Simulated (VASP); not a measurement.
A convergence study with VASP on PbS (space group no. 225 when undisturbed): a few settings are varied, all else stays as given below, so the limit is that of these other settings. One atom is moved off its site, so that forces are finite.

```yaml
crystal:
  lattice:
    - [0.00000, 2.95515, 2.95515]
    - [2.95515, 0.00000, 2.95515]
    - [2.95515, 2.95515, 0.00000]
  atoms:
    - { symbol: Pb, position: [0.00846, 0.00846, 0.99154] }
    - { symbol: S, position: [0.50000, 0.50000, 0.50000] }
```

These are PBEsol GGA, VASP's PBE PAW potentials (set 64) (plane waves; VASP) values and carry that method's errors. The last row used: 300 eV cut-off, 7×7×7 Γ-centred mesh, Fermi-Dirac smearing of 0.020 eV, potentials Pb_d S.

Unless said otherwise, spin-orbit coupling is left out, though it shifts the bands of the heavy elements here. Gaps are read on the run's mesh. The 7×7×7 Γ-centred mesh leaves out the L point, where PbS has its band edges, so the gaps below are well above the true gap at this level and show only how the value settles with EDIFF.

```json
[
 {"setting": "EDIFF = 1E-01", "E (eV/atom)": "-4.7286", "pressure (GPa)": "0.46", "gap on the mesh (eV)": "0.887", "irreducible k-points": "40"},
 {"setting": "EDIFF = 1E-02", "E (eV/atom)": "-4.7289", "pressure (GPa)": "-1.00", "gap on the mesh (eV)": "0.903", "irreducible k-points": "40"},
 {"setting": "EDIFF = 1E-03", "E (eV/atom)": "-4.7289", "pressure (GPa)": "-0.45", "gap on the mesh (eV)": "0.896", "irreducible k-points": "40"},
 {"setting": "EDIFF = 1E-04", "E (eV/atom)": "-4.7289", "pressure (GPa)": "-0.66", "gap on the mesh (eV)": "0.898", "irreducible k-points": "40"},
 {"setting": "EDIFF = 1E-05", "E (eV/atom)": "-4.7289", "pressure (GPa)": "-0.74", "gap on the mesh (eV)": "0.898", "irreducible k-points": "40"},
 {"setting": "EDIFF = 1E-06", "E (eV/atom)": "-4.7289", "pressure (GPa)": "-0.77", "gap on the mesh (eV)": "0.898", "irreducible k-points": "40"},
 {"setting": "EDIFF = 1E-07", "E (eV/atom)": "-4.7289", "pressure (GPa)": "-0.76", "gap on the mesh (eV)": "0.898", "irreducible k-points": "40"},
 {"setting": "EDIFF = 1E-08", "E (eV/atom)": "-4.7289", "pressure (GPa)": "-0.76", "gap on the mesh (eV)": "0.898", "irreducible k-points": "40"},
 {"setting": "EDIFF = 1E-10", "E (eV/atom)": "-4.7289", "pressure (GPa)": "-0.76", "gap on the mesh (eV)": "0.898", "irreducible k-points": "40"},
 {"setting": "EDIFF = 1E-12", "E (eV/atom)": "-4.7289", "pressure (GPa)": "-0.76", "gap on the mesh (eV)": "0.898", "irreducible k-points": "40"}
]
```

Left out are rungs that failed or repeat a setting and relaxations that didn't move; long series are thinned to 24 rows.

The structure is a typed PbS crystal (space group no. 225). The cell was not relaxed at this level, it is distorted from the ideal structure.
